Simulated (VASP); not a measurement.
Calculation: PBE GGA, VASP's PBE PAW potentials (set 64) (plane waves; VASP).

VASP input:

POSCAR:
```
C63Si
1
    7.1465551590    -0.0000000000    -0.0000000000
   -0.0000000000     7.1465551590     0.0000000000
    0.0000000000     0.0000000000     7.1465551590
C Si
63 1
Direct
  0.5000000000   0.0000000000   0.0000000000
  0.6250000000   0.1250000000   0.1250000000
  0.7500000000   0.2500000000   0.0000000000
  0.8750000000   0.3750000000   0.1250000000
  0.7500000000   0.0000000000   0.2500000000
  0.8750000000   0.1250000000   0.3750000000
  0.0000000000   0.0000000000   0.0000000000
  0.1250000000   0.1250000000   0.1250000000
  0.2500000000   0.2500000000   0.0000000000
  0.3788290000   0.3756840000   0.1202100000
  0.5000000000   0.5000000000   0.0000000000
  0.6280360000   0.6182140000   0.1251850000
  0.7500000000   0.7500000000   0.0000000000
  0.8750000000   0.8750000000   0.1250000000
  0.2500000000   0.0000000000   0.2500000000
  0.3797720000   0.1264790000   0.3743740000
  0.5028370000   0.2568930000   0.2519160000
  0.6182480000   0.3699480000   0.3770370000
  0.7430570000   0.4940040000   0.2509570000
  0.8773740000   0.6298700000   0.3715650000
  0.5000000000   0.0000000000   0.5000000000
  0.6319340000   0.1193940000   0.6291590000
  0.7440400000   0.2469460000   0.4941930000
  0.8807370000   0.3781180000   0.6289900000
  0.7500000000   0.0000000000   0.7500000000
  0.8750000000   0.1250000000   0.8750000000
  0.0000000000   0.5000000000   0.0000000000
  0.1250000000   0.6250000000   0.1250000000
  0.2500000000   0.7500000000   0.0000000000
  0.3750000000   0.8750000000   0.1250000000
  0.0000000000   0.2500000000   0.2500000000
  0.1259430000   0.3751500000   0.3750940000
  0.2494310000   0.5006130000   0.2510730000
  0.3684860000   0.6207720000   0.3716760000
  0.5020850000   0.7566970000   0.2530340000
  0.6276670000   0.8746850000   0.3769410000
  0.0000000000   0.0000000000   0.5000000000
  0.1250000000   0.1250000000   0.6250000000
  0.2433080000   0.2445530000   0.4964300000
  0.3799700000   0.3681400000   0.6197380000
  0.6290040000   0.6208220000   0.6241900000
  0.7545450000   0.7493520000   0.5014760000
  0.8750000000   0.8750000000   0.6250000000
  0.2500000000   0.0000000000   0.7500000000
  0.3750000000   0.1250000000   0.8750000000
  0.5056380000   0.2502740000   0.7561250000
  0.6248010000   0.3705530000   0.8704330000
  0.7472780000   0.4963340000   0.7486160000
  0.8750000000   0.6250000000   0.8750000000
  0.0000000000   0.7500000000   0.2500000000
  0.1250000000   0.8750000000   0.3750000000
  0.0000000000   0.5000000000   0.5000000000
  0.1182320000   0.6308750000   0.6214280000
  0.2460520000   0.7482460000   0.4990760000
  0.3706230000   0.8726480000   0.6286810000
  0.0000000000   0.2500000000   0.7500000000
  0.1250000000   0.3750000000   0.8750000000
  0.2436700000   0.4971000000   0.7436520000
  0.3808010000   0.6254930000   0.8752960000
  0.5052710000   0.7557120000   0.7493310000
  0.6250000000   0.8750000000   0.8750000000
  0.0000000000   0.7500000000   0.7500000000
  0.1250000000   0.8750000000   0.8750000000
  0.4970680000   0.5005590000   0.4945920000
```

**INCAR**
```
SYSTEM = C63Si
PREC = Normal
ENCUT = 400
EDIFF = 1E-5
NELM = 100
ALGO = Fast
LREAL = Auto
LASPH = .TRUE.
ISMEAR = 0
SIGMA = 0.05
GGA = PE
LWAVE = .FALSE.
LCHARG = .FALSE.
NELMIN = 4
ISYM = 0
NELECT = 258.0
IBRION = 2
ISIF = 2
NSW = 60
EDIFFG = -0.03
```

### KPOINTS
```
Automatic mesh
0
Gamma
1 1 1
0 0 0
```

POTCAR, in this order: C Si (PBE.64 set). Program: vasp_gam.

Output of the run:

File OSZICAR:
```
...
       N       E                     dE             d eps       ncg     rms          rms(c)
DAV:   1    -0.540153928023E+03   -0.33181E-01   -0.15372E+01   352   0.108E+01    0.882E-01
RMM:   2    -0.540162776306E+03   -0.88483E-02   -0.29081E-01   324   0.152E+00    0.476E-01
RMM:   3    -0.540162576721E+03    0.19959E-03   -0.49353E-02   328   0.566E-01    0.197E-01
RMM:   4    -0.540162902357E+03   -0.32564E-03   -0.73657E-03   336   0.210E-01    0.906E-02
RMM:   5    -0.540162975427E+03   -0.73070E-04   -0.13439E-03   328   0.904E-02    0.231E-02
RMM:   6    -0.540162998056E+03   -0.22629E-04   -0.36038E-04   335   0.417E-02    0.157E-02
RMM:   7    -0.540163003497E+03   -0.54416E-05   -0.68790E-05   295   0.190E-02
   9 F= -.54016300E+03 E0= -.54016300E+03  d E =-.422546E-01
       N       E                     dE             d eps       ncg     rms          rms(c)
DAV:   1    -0.540172386185E+03   -0.93881E-02   -0.13820E+00   344   0.325E+00    0.259E-01
RMM:   2    -0.540173240828E+03   -0.85464E-03   -0.26430E-02   324   0.458E-01    0.143E-01
RMM:   3    -0.540173231738E+03    0.90906E-05   -0.44076E-03   328   0.170E-01    0.605E-02
RMM:   4    -0.540173257859E+03   -0.26121E-04   -0.65168E-04   335   0.626E-02    0.275E-02
RMM:   5    -0.540173264838E+03   -0.69792E-05   -0.12236E-04   322   0.271E-02    0.718E-03
RMM:   6    -0.540173266675E+03   -0.18365E-05   -0.31404E-05   225   0.124E-02
  10 F= -.54017327E+03 E0= -.54017327E+03  d E =-.525178E-01
       N       E                     dE             d eps       ncg     rms          rms(c)
DAV:   1    -0.540194917303E+03   -0.21652E-01   -0.49425E+00   360   0.606E+00    0.512E-01
RMM:   2    -0.540194975794E+03   -0.58491E-04   -0.96379E-02   324   0.856E-01    0.265E-01
RMM:   3    -0.540195213650E+03   -0.23786E-03   -0.18078E-02   328   0.329E-01    0.121E-01
RMM:   4    -0.540195312160E+03   -0.98510E-04   -0.25804E-03   339   0.122E-01    0.558E-02
RMM:   5    -0.540195341262E+03   -0.29102E-04   -0.50315E-04   328   0.539E-02    0.145E-02
RMM:   6    -0.540195346980E+03   -0.57185E-05   -0.13206E-04   320   0.250E-02    0.989E-03
RMM:   7    -0.540195348685E+03   -0.17042E-05   -0.25067E-05   213   0.117E-02
  11 F= -.54019535E+03 E0= -.54019535E+03  d E =-.220820E-01
       N       E                     dE             d eps       ncg     rms          rms(c)
DAV:   1    -0.540195459853E+03   -0.11287E-03   -0.23446E-02   392   0.418E-01    0.356E-02
RMM:   2    -0.540195458894E+03    0.95871E-06   -0.46011E-04   324   0.589E-02    0.187E-02
RMM:   3    -0.540195459321E+03   -0.42710E-06   -0.83981E-05   324   0.225E-02    0.837E-03
RMM:   4    -0.540195459429E+03   -0.10768E-06   -0.10434E-05   196   0.822E-03
  12 F= -.54019546E+03 E0= -.54019546E+03  d E =-.221928E-01
       N       E                     dE             d eps       ncg     rms          rms(c)
DAV:   1    -0.540205901099E+03   -0.10442E-01   -0.25286E+00   360   0.428E+00    0.368E-01
RMM:   2    -0.540205570695E+03    0.33040E-03   -0.49456E-02   324   0.615E-01    0.189E-01
RMM:   3    -0.540205642964E+03   -0.72269E-04   -0.93731E-03   328   0.236E-01    0.816E-02
RMM:   4    -0.540205715762E+03   -0.72798E-04   -0.13507E-03   341   0.867E-02    0.402E-02
RMM:   5    -0.540205729668E+03   -0.13906E-04   -0.24527E-04   326   0.381E-02    0.963E-03
RMM:   6    -0.540205732480E+03   -0.28116E-05   -0.61095E-05   267   0.174E-02
  13 F= -.54020573E+03 E0= -.54020573E+03  d E =-.102731E-01
       N       E                     dE             d eps       ncg     rms          rms(c)
DAV:   1    -0.540205733868E+03   -0.41994E-05   -0.52682E-05   320   0.196E-02    0.260E-03
RMM:   2    -0.540205734146E+03   -0.27805E-06   -0.43582E-06   193   0.580E-03    0.161E-03
RMM:   3    -0.540205734192E+03   -0.46104E-07   -0.59327E-07   118   0.222E-03    0.803E-04
RMM:   4    -0.540205734201E+03   -0.90768E-08   -0.77224E-08    64   0.154E-03
  14 F= -.54020573E+03 E0= -.54020573E+03  d E =-.102748E-01
       N       E                     dE             d eps       ncg     rms          rms(c)
DAV:   1    -0.540208507731E+03   -0.27735E-02   -0.88359E-01   360   0.257E+00    0.227E-01
RMM:   2    -0.540208520883E+03   -0.13152E-04   -0.16339E-02   324   0.357E-01    0.113E-01
RMM:   3    -0.540208532465E+03   -0.11582E-04   -0.30695E-03   327   0.136E-01    0.455E-02
RMM:   4    -0.540208557395E+03   -0.24930E-04   -0.46040E-04   341   0.501E-02    0.225E-02
RMM:   5    -0.540208560675E+03   -0.32796E-05   -0.80382E-05   317   0.216E-02
  15 F= -.54020856E+03 E0= -.54020856E+03  d E =-.282647E-02
       N       E                     dE             d eps       ncg     rms          rms(c)
DAV:   1    -0.540208716924E+03   -0.15953E-03   -0.30496E-02   368   0.478E-01    0.421E-02
RMM:   2    -0.540208711998E+03    0.49258E-05   -0.54338E-04   324   0.655E-02    0.207E-02
RMM:   3    -0.540208710616E+03    0.13822E-05   -0.99186E-05   325   0.247E-02    0.777E-03
RMM:   4    -0.540208711286E+03   -0.66957E-06   -0.13525E-05   201   0.897E-03
  16 F= -.54020871E+03 E0= -.54020871E+03  d E =-.297708E-02
       N       E                     dE             d eps       ncg     rms          rms(c)
DAV:   1    -0.540209640444E+03   -0.92983E-03   -0.22619E-01   352   0.130E+00    0.116E-01
RMM:   2    -0.540209701826E+03   -0.61382E-04   -0.41534E-03   324   0.180E-01    0.597E-02
RMM:   3    -0.540209708943E+03   -0.71163E-05   -0.79399E-04   327   0.687E-02    0.227E-02
RMM:   4    -0.540209716048E+03   -0.71058E-05   -0.11678E-04   337   0.251E-02    0.115E-02
RMM:   5    -0.540209717159E+03   -0.11107E-05   -0.21615E-05   204   0.109E-02
  17 F= -.54020972E+03 E0= -.54020972E+03  d E =-.100587E-02
       N       E                     dE             d eps       ncg     rms          rms(c)
DAV:   1    -0.540209728691E+03   -0.12642E-04   -0.24224E-03   384   0.135E-01    0.121E-02
RMM:   2    -0.540209728611E+03    0.80057E-07   -0.41673E-05   255   0.182E-02    0.613E-03
RMM:   3    -0.540209728361E+03    0.24946E-06   -0.70873E-06   192   0.675E-03    0.209E-03
RMM:   4    -0.540209728398E+03   -0.37144E-07   -0.93202E-07   157   0.235E-03
  18 F= -.54020973E+03 E0= -.54020973E+03  d E =-.101711E-02
       N       E                     dE             d eps       ncg     rms          rms(c)
DAV:   1    -0.540210167861E+03   -0.43950E-03   -0.10402E-01   352   0.880E-01    0.787E-02
RMM:   2    -0.540210179381E+03   -0.11521E-04   -0.17634E-03   324   0.115E-01    0.388E-02
RMM:   3    -0.540210184002E+03   -0.46202E-05   -0.36093E-04   327   0.451E-02    0.156E-02
RMM:   4    -0.540210187655E+03   -0.36532E-05   -0.56785E-05   247   0.168E-02
  19 F= -.54021019E+03 E0= -.54021019E+03  d E =-.459256E-03
       N       E                     dE             d eps       ncg     rms          rms(c)
DAV:   1    -0.540210188241E+03   -0.42390E-05   -0.92915E-06   240   0.804E-03    0.198E-03
RMM:   2    -0.540210188400E+03   -0.15917E-06   -0.24327E-06   184   0.420E-03    0.139E-03
RMM:   3    -0.540210188412E+03   -0.12547E-07   -0.24434E-07    82   0.170E-03    0.701E-04
RMM:   4    -0.540210188415E+03   -0.28631E-08   -0.39846E-08    56   0.151E-03
  20 F= -.54021019E+03 E0= -.54021019E+03  d E =-.460017E-03
       N       E                     dE             d eps       ncg     rms          rms(c)
DAV:   1    -0.540210320174E+03   -0.13176E-03   -0.39159E-02   350   0.546E-01    0.454E-02
RMM:   2    -0.540210333434E+03   -0.13259E-04   -0.66976E-04   324   0.717E-02    0.239E-02
RMM:   3    -0.540210334809E+03   -0.13757E-05   -0.13309E-04   328   0.279E-02    0.950E-03
RMM:   4    -0.540210335971E+03   -0.11614E-05   -0.19015E-05   203   0.104E-02
  21 F= -.54021034E+03 E0= -.54021034E+03  d E =-.147556E-03
```

**OUTCAR**
```
------------------------ aborting loop because EDIFF is reached ----------------------------------------
  FORCE on cell =-STRESS in cart. coord.  units (eV):
  Direction    XX          YY          ZZ          XY          YZ          ZX
  --------------------------------------------------------------------------------------
  Total       57.5893684     50.5289017     57.5516882     -0.0112957      0.0404365      0.0009403
  in kB      252.7916051    221.7993099    252.6262060     -0.0495832      0.1774981      0.0041275
  external PRESSURE =     242.4057070 kB  Pullay stress =       0.0000000 kB
  volume of cell :      365.00
      direct lattice vectors                 reciprocal lattice vectors
     7.146555159  0.000000000  0.000000000     0.139927556  0.000000000  0.000000000
     0.000000000  7.146555159  0.000000000     0.000000000  0.139927556  0.000000000
     0.000000000  0.000000000  7.146555159     0.000000000  0.000000000  0.139927556
 POSITION                                       TOTAL-FORCE (eV/Angst)
 -----------------------------------------------------------------------------------
      3.57387      7.14354      7.14416        -0.002013      0.007092      0.001556
      4.45576      0.86914      0.88539        -0.001891     -0.005138     -0.008428
      5.37519      1.78806      7.12836         0.003295      0.004232      0.013683
      6.27192      2.67492      0.87292         0.006170     -0.000135     -0.006043
      5.35461      0.00070      1.78992        -0.000999      0.005942      0.007891
      6.25967      0.86920      2.68885         0.002616     -0.004959      0.004271
      0.00030      7.14374      7.14439         0.001091     -0.002472     -0.000826
      0.88574      0.90841      0.88296         0.001054     -0.001330      0.002747
      1.77254      1.78804      0.01341         0.001129      0.003401     -0.002680
      2.66560      2.68095      0.88343        -0.000788     -0.006480      0.003485
      3.57342      3.57041      7.14453         0.005799     -0.003394     -0.003318
      4.48184      4.45988      0.88342        -0.000855      0.003272      0.008924
      5.37505      5.35268      0.01364         0.002983     -0.001487     -0.007610
      6.26180      6.23208      0.88291        -0.000433      0.004743      0.003213
      1.79309      7.13978      1.78996        -0.001497      0.003989      0.000440
      2.68079      0.87819      2.67743        -0.011355     -0.001230     -0.000602
      3.60025      1.74002      1.75660        -0.003669      0.002806     -0.001763
      4.56993      2.55747      2.57517        -0.007921      0.012053      0.006621
      5.39500      3.56327      1.74987         0.002427      0.003100     -0.003537
      6.26127      4.45993      2.66314        -0.002444      0.004584      0.000095
      3.57388      7.14340      3.57099        -0.002184      0.000130      0.002042
      4.46742      0.87823      4.46416        -0.001971     -0.001990      0.007961
      5.38848      1.74008      3.54459         0.001662      0.003390      0.004867
      6.26155      2.68085      4.47941        -0.006433     -0.006158     -0.001090
      5.35466      7.13985      5.35185         0.003928      0.001688      0.002258
      6.26178      0.90854      6.25912        -0.002365     -0.003086     -0.001275
      0.00074      3.57041      7.14415        -0.005675     -0.001616      0.008146
      0.87585      4.46585      0.87286        -0.007772     -0.001825      0.001746
      1.77222      5.35301      7.12881         0.000431     -0.005146      0.002963
      2.69195      6.27160      0.88515         0.001084      0.002822      0.005583
      0.01652      1.78783      1.76966        -0.010978      0.006797     -0.001630
      0.88631      2.68067      2.66327         0.003542     -0.000787     -0.003619
      1.75263      3.57727      1.74978        -0.003196      0.005613     -0.000302
      2.57805      4.58290      2.57515        -0.002226     -0.007315      0.003264
      3.54749      5.40044      1.75621         0.000375     -0.005321     -0.003442
      4.46706      6.26255      2.67766         0.007660     -0.006782     -0.006522
      0.00073      7.14362      3.57096        -0.003517     -0.000026     -0.003414
      0.88812      0.86943      4.45305        -0.000878     -0.000196      0.000036
      1.75909      1.74098      3.59747         0.000122     -0.003542     -0.006892
      2.57773      2.55851      4.56715         0.005834      0.003199     -0.003053
      4.56974      4.58281      4.56703         0.006331      0.000894      0.009062
      5.38865      5.40024      3.59749         0.002638     -0.002769     -0.004993
      6.25963      6.27152      4.45297        -0.001700      0.005312      0.001548
      1.79296      0.00095      5.35197        -0.005168     -0.001267      0.002072
      2.69184      0.86946      6.25657         0.003157     -0.003416      0.006508
      3.54745      1.74087      5.38571         0.006108     -0.001515     -0.000007
      4.48175      2.68076      6.25872        -0.000165     -0.000230     -0.001671
      5.39519      3.57716      5.39258        -0.001092      0.005360     -0.002189
      6.27198      4.46572      6.26917         0.000638      0.002412      0.006867
      7.13127      5.35279      1.76975         0.006018     -0.003120      0.000163
      0.88808      6.27127      2.68899        -0.000777      0.004436      0.003413
      0.00047      3.57029      3.57144         0.000607      0.002333     -0.003882
      0.88593      4.46017      4.47947         0.004868     -0.001701     -0.001432
      1.75925      5.40021      3.54516        -0.004092     -0.003025     -0.009446
      2.68023      6.26191      4.46491         0.002609      0.011612     -0.005224
      7.13134      1.78797      5.37249         0.008033      0.004435     -0.004008
      0.87579      2.67522      6.26921        -0.007017     -0.003251      0.003271
      1.75233      3.56396      5.39271        -0.001688     -0.006973      0.000514
      2.66539      4.46012      6.25917         0.003695     -0.001080     -0.006410
      3.59990      5.40029      5.38590         0.002008     -0.002215     -0.004584
      4.45567      6.27139      6.25680         0.007713      0.003115      0.002414
      0.01617      5.35309      5.37263        -0.006401     -0.006074     -0.002870
      0.88553      6.23271      6.25925         0.006682     -0.001028     -0.003176
      3.57408      3.57066      3.57126        -0.003150     -0.010680     -0.011688
 -----------------------------------------------------------------------------------
    total drift:                                0.020187     -0.057410     -0.033974
  FREE ENERGIE OF THE ION-ELECTRON SYSTEM (eV)
  ---------------------------------------------------
  free  energy   TOTEN  =      -540.2103359707 eV

  energy  without entropy=     -540.2103359707  energy(sigma->0) =     -540.21033597

 reached required accuracy - stopping structural energy minimisation
```
(Selected blocks of OUTCAR.)

File CONTCAR:
```
C63Si
   1.00000000000000
     7.1465551590000000    0.0000000000000000    0.0000000000000000
     0.0000000000000000    7.1465551590000000    0.0000000000000000
     0.0000000000000000    0.0000000000000000    7.1465551590000000
  C               Si
    63     1
Direct
     0.5000833081544753    0.9995781640565095    0.9996644630421113
     0.6234839878420677    0.1216160044067456    0.1238897976019485
     0.7521376838942589    0.2501989614878269    0.9974542801156420
     0.8776141801183733    0.3742951330649218    0.1221455639023183
     0.7492575898212620    0.0000979365143913    0.2504596970934747
     0.8759008052778127    0.1216255717650577    0.3762436313641125
     0.0000426733276146    0.9996065641292257    0.9996969693989793
     0.1239393496072227    0.1271109292869940    0.1235510335895530
     0.2480268237284937    0.2501956137087915    0.0018766401528707
     0.3729907411480314    0.3751382302877677    0.1236158735632402
     0.5000203944646441    0.4995993468131762    0.9997160711279808
     0.6271334245346565    0.6240602251119161    0.1236154581467595
     0.7521176580766995    0.7489872180794468    0.0019083075501292
     0.8761988446840718    0.8720394993916227    0.1235437287167396
     0.2509022192601614    0.9990520080559657    0.2504649301802276
     0.3751164572336892    0.1228826054313220    0.3746466777354893
     0.5037739263593134    0.2434766837599499    0.2457971348141521
     0.6394584633919653    0.3578604229338165    0.3603375197272668
     0.7549085926314301    0.4985998486522988    0.2448552954351802
     0.8761239889290345    0.6240677588446375    0.3726461506924524
     0.5000841767299683    0.9995587666108419    0.4996792170355528
     0.6251157220490453    0.1228890486023960    0.6246586476231329
     0.7539968042796996    0.2434848345408440    0.4959861397810119
     0.8761639699303996    0.3751241905729331    0.6267931573094108
     0.7492645331644259    0.9990619649363126    0.7488714968990486
     0.8761949671578920    0.1271303987868658    0.8758231730538484
     0.0001031670476348    0.4995981917605476    0.9996641252619877
     0.1225556259392523    0.6248949107770401    0.1221375470539811
     0.2479827985795793    0.7490335146744851    0.9975168664232074
     0.3766775539730857    0.8775694011629214    0.1238574166055133
     0.0023119355161298    0.2501660728022774    0.2476238496611647
     0.1240185108817544    0.3750993696098162    0.3726650715895130
     0.2452408762470604    0.5005584689163457    0.2448429213333677
     0.3607399420370153    0.6412743487959723    0.3603339554206245
     0.4963922848828369    0.7556697488803891    0.2457423930230188
     0.6250654654324229    0.8763028897593318    0.3746790562790694
     0.0001020951347973    0.9995889224575178    0.4996750393095906
     0.1242717662262185    0.1216574548336502    0.6231038175811131
     0.2461457243993964    0.2436104303058497    0.5033857521809911
     0.3606949694866442    0.3580059915536675    0.6390708378257209
     0.6394321556241870    0.6412618558206372    0.6390538301890480
     0.7540207446527555    0.7556426958841630    0.5033884313448078
     0.8758951797849820    0.8775583752602942    0.6230938306889667
     0.2508843306808936    0.0001335845124645    0.7488884545898626
     0.3766629781289706    0.1216618167572553    0.8754665301867967
     0.4963855638806157    0.2435960389571176    0.7536091181345350
     0.6271198086699831    0.3751127536116955    0.8757674640009946
     0.7549353093772787    0.5005427094425814    0.7545701104451288
     0.8776225050690416    0.6248777422822964    0.8772293282199269
     0.9978606391744085    0.7490032634217261    0.2476362388493095
     0.1242670027633320    0.8775239044958797    0.3762634610325697
     0.0000651794290788    0.4995819656800143    0.4997433512942700
     0.1239655506897115    0.6241011075202971    0.6268009057826366
     0.2461681656965650    0.7556381924983279    0.4960657586003119
     0.3750375082830676    0.8762144275176572    0.6247641244875166
     0.9978708885932925    0.2501867287847249    0.7517596707032682
     0.1225475938299099    0.3743369157615645    0.8772356599876490
     0.2451993422251303    0.4986961839947662    0.7545894310112512
     0.3729608773769711    0.6240935783073577    0.8758299488553737
     0.5037257675335738    0.7556492840131989    0.7536364433837366
     0.6234703389870951    0.8775400584764745    0.8754992932760994
     0.0022629606169814    0.7490447858924181    0.7517786598867183
     0.1239105665560352    0.8721283511482814    0.8758410028626917
     0.5001120407956148    0.4996340338364253    0.4997172469850210
```

At this cut-off the stress carries a Pulay error, which pulls relaxed volumes low. The cell is charged, with a uniform compensating background: its total energy and pressure depend on the arbitrary zero of the average potential and include the interaction with periodic images, uncorrected here, so the large pressure isn't a measure of the strain that Si causes. The supercell is sampled at Γ alone, which is coarse: total energies, pressure and levels can be off, energies of defects by several tenths of an eV.

The cell is a supercell with a defect, built from C (diamond): Si_C, charge -2. Si has as many valence electrons as the C it replaces, so the two extra electrons likely sit at the edge of the conduction band, spread over the cell, and not in a deep level of the defect: the charge state is a formal one. The run is not spin-polarised, so no state with unpaired spins was tried.
